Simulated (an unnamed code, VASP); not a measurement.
**One calculation of Nb2SnCl6, two programs**

```
Sn Nb Cl
1.0
     0.00000    4.51347    4.51347
     4.51347    0.00000    4.51347
     4.51347    4.51347    0.00000
Sn Nb Cl
1 2 6
Direct
  0.00000 0.00000 0.00000
  0.25000 0.25000 0.25000
  0.75000 0.75000 0.75000
  0.73258 0.26742 0.26742
  0.26742 0.73258 0.26742
  0.26742 0.73258 0.73258
  0.73258 0.26742 0.73258
  0.26742 0.26742 0.73258
  0.73258 0.73258 0.26742
```

The cell was built by a generator and needn't be a form met in nature.

Alike in both runs: functional LDA; k mesh 6 × 6 × 6; occupations fermi-dirac, width 0.0918 eV; no spin polarisation.

The unnamed code relaxed the structure, and its values are those at the end. VASP's run is a single point on that final structure, the one shown.

|  | VASP | unnamed code |
| --- | --- | --- |
| version | VASP 6.6.1 | unnamed code |
| potentials or method | VASP PAW LDA potentials, release 64 (Sn_d, Nb_sv, Cl) | PAW plane waves |
| plane-wave cutoff (eV) | 520 | 420 |
| valence electrons in the cell | 82 | 82 |

|  | VASP | unnamed code | unnamed code less VASP |
| --- | --- | --- | --- |
| pressure (GPa) | 0.0 | 0.0 | -0.01 |
| rms of the force components (eV/Å) | 0.005 | 0.000 | -0.0050 |

How long it took:

|  | unnamed code | VASP |
| --- | --- | --- |
| wall time | 62 s | not given |
| run on | 2 threads | 1 core |
| processor | Arm Neoverse V2 | Intel Xeon Platinum 8559C (Emerald Rapids) |
| launch command | `dft run input.yaml --threads 2 --pin off --max-ram 3584MiB --backend cpu --events-out ev --progress --plain --runs-dir out` | `mpirun -np 1 vasp_std > vasp.out` |

Each time is that of a single run on a host shared with other jobs, which can slow it. The unnamed code's time covers its whole relaxation, of 8 steps. The unnamed code was a development build.
